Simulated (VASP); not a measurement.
All values below come from PBEsol GGA, VASP's PBE PAW potentials (set 64) (plane waves; VASP).

VASP input:

**INCAR**
```
SYSTEM = ScN
PREC = Accurate
ENCUT = 520
EDIFF = 1E-7
NELM = 100
ALGO = Normal
LREAL = .FALSE.
LASPH = .TRUE.
ISMEAR = 0
SIGMA = 0.05
GGA = PS
LMAXMIX = 4
LWAVE = .FALSE.
LCHARG = .FALSE.
LORBIT = 11
ICHARG = 11
```

File KPOINTS:
```
k-points along high-symmetry lines
15
Line-mode
Reciprocal
  0.000000   0.000000   0.000000 ! GAMMA
  0.500000   0.000000   0.500000 ! X

  0.500000   0.000000   0.500000 ! X
  0.625000   0.250000   0.625000 ! U

  0.375000   0.375000   0.750000 ! K
  0.000000   0.000000   0.000000 ! GAMMA

  0.000000   0.000000   0.000000 ! GAMMA
  0.500000   0.500000   0.500000 ! L

  0.500000   0.500000   0.500000 ! L
  0.500000   0.250000   0.750000 ! W

  0.500000   0.250000   0.750000 ! W
  0.500000   0.000000   0.500000 ! X
```

**POSCAR**
```
ScN
1.0
  0.0000000000   2.2362564554   2.2362564554
  2.2362564554   0.0000000000   2.2362564554
  2.2362564554   2.2362564554   0.0000000000
Sc N
1 1
direct
  0.0000000000   0.0000000000   0.0000000000
  0.5000000000   0.5000000000   0.5000000000
```

POTCAR, in this order: Sc_sv N (PBE.64 set). Program: vasp_std. Read from the step before: CHGCAR.

The run wrote:

**OSZICAR**
```
       N       E                     dE             d eps       ncg     rms          rms(c)
DAV:   1     0.118067101094E+03    0.11807E+03   -0.79462E+03  2184   0.151E+03
DAV:   2    -0.719361992604E+01   -0.12526E+03   -0.12056E+03  2184   0.405E+02
DAV:   3    -0.164884359875E+02   -0.92948E+01   -0.83415E+01  3404   0.101E+02
DAV:   4    -0.167164320545E+02   -0.22800E+00   -0.21845E+00  2992   0.121E+01
DAV:   5    -0.167262591550E+02   -0.98271E-02   -0.85955E-02  2956   0.171E+00
DAV:   6    -0.167265570231E+02   -0.29787E-03   -0.29634E-03  2932   0.227E-01
DAV:   7    -0.167265756116E+02   -0.18589E-04   -0.18578E-04  3012   0.340E-02
DAV:   8    -0.167265756897E+02   -0.78108E-07   -0.77843E-07  2316   0.322E-03
   1 F= -.16726576E+02 E0= -.16724799E+02  d E =-.355245E-02
```

File OUTCAR:
```
 val. band max:        5.6308243229   @ k =   0.5179   0.0357   0.5179

 cond. band min:       5.6652813383   @ k =   0.0000   0.0000   0.0000



 k-point     1 :       0.0000    0.0000    0.0000
  band No.  band energies     occupation
      1     -42.2831      2.00000
      2     -20.7308      2.00000
      3     -20.7308      2.00000
      4     -20.7308      2.00000
      5      -8.4682      2.00000
      6       5.6653      0.47611
      7       5.6653      0.47611
      8       5.6653      0.47610
      9       8.0608      0.00000
     10       8.0608      0.00000
     11       8.0608      0.00000
     12       9.3910      0.00000

 k-point     2 :       0.0357    0.0000    0.0357
  band No.  band energies     occupation
      1     -42.2813      2.00000
      2     -20.7407      2.00000
      3     -20.7337      2.00000
      4     -20.7337      2.00000
      5      -8.4377      2.00000
      6       5.4414      2.00000
      7       5.6096      1.61119
      8       5.6096      1.61119
      9       8.0163      0.00000
     10       8.1566      0.00000
     11       8.1566      0.00000
     12       9.4039      0.00000

 k-point     3 :       0.0714    0.0000    0.0714
  band No.  band energies     occupation
      1     -42.2761      2.00000
      2     -20.7691      2.00000
      3     -20.7421      2.00000
      4     -20.7421      2.00000
      5      -8.3493      2.00000
      6       4.9034      2.00000
      7       5.4690      2.00000
      8       5.4690      2.00000
      9       7.8878      0.00000
     10       8.4148      0.00000
     11       8.4148      0.00000
     12       9.4420      0.00000

 k-point     4 :       0.1071    0.0000    0.1071
  band No.  band energies     occupation
      1     -42.2677      2.00000
      2     -20.8139      2.00000
      3     -20.7557      2.00000
      4     -20.7557      2.00000
      5      -8.2124      2.00000
      6       4.2518      2.00000
      7       5.2926      2.00000
...
```

The density is held fixed in this step, so its total energy and stress have no physical meaning.

The compound is ScN in the rock salt structure. It was relaxed first.
